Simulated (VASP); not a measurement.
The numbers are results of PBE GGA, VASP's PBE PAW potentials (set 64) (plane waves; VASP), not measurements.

A VASP calculation is set up with these files.

INCAR:
```
SIGMA = 0.05   ! width (eV)
ISMEAR = 0   ! Gaussian
NELM = 100   ! most electronic steps
SYSTEM = HgS
LMAXMIX = 6   ! l cut-off of mixed one-centre charges
ALGO = Normal   ! blocked Davidson
LCHARG = F
LASPH = T
ENCUT = 480
LWAVE = F
EDIFFG = -0.01   ! ionic stop
PREC = Accurate
ISIF = 3
EDIFF = 1E-6   ! SCF stop (eV)
LREAL = F
GGA = PE
NSW = 60
IBRION = 2   ! conjugate gradients
```

POSCAR:
```
HgS
1.0
  0.0000000000   2.9250000000   2.9250000000
  2.9250000000   0.0000000000   2.9250000000
  2.9250000000   2.9250000000   0.0000000000
Hg S
1 1
Cart
  0.0000000000   0.0000000000   0.0000000000
  4.3875000000   4.3875000000   4.3875000000
```

KPOINTS:
```
kpoints
0
G
7 7 7
0 0 0
```

POTCAR, in this order: Hg S (PBE.64 set). Program: vasp_std.

Energy and stress use the plane-wave basis of the starting cell. Unless said otherwise, spin-orbit coupling is left out, though it shifts the bands of the heavy elements here.

Problem. What does the run give for the energy per atom (σ→0), volume per atom, band gap (on the k-mesh)?

Solution. 
- energy per atom (σ→0) = -2.276 eV/atom
- band gap (on the k-mesh) = none (metal, semimetal or under 0.01 eV)
- volume per atom = 27.02 Å³/atom

### OSZICAR
```
...
DAV:   3    -0.455360680751E+01    0.11089E-01   -0.37523E-02   545   0.210E+00    0.864E-01
DAV:   4    -0.455293356427E+01    0.67324E-03   -0.22836E-03   535   0.574E-01    0.117E-01
DAV:   5    -0.455282005565E+01    0.11351E-03   -0.71581E-04   630   0.423E-01    0.861E-02
DAV:   6    -0.455283071043E+01   -0.10655E-04   -0.81686E-05   565   0.117E-01    0.264E-02
DAV:   7    -0.455283217870E+01   -0.14683E-05   -0.80144E-07   448   0.109E-02    0.198E-02
DAV:   8    -0.455283501284E+01   -0.28341E-05   -0.28101E-06   534   0.186E-02    0.303E-03
DAV:   9    -0.455283506780E+01   -0.54957E-07   -0.12448E-07   275   0.373E-03
   3 F= -.45528351E+01 E0= -.45527226E+01  d E =-.540569E-01
```

The compound is HgS in the zinc blende structure, metacinnabar; cinnabar is the stable form. This run relaxes it. Symmetry was kept, so distortions that lower it aren't found.
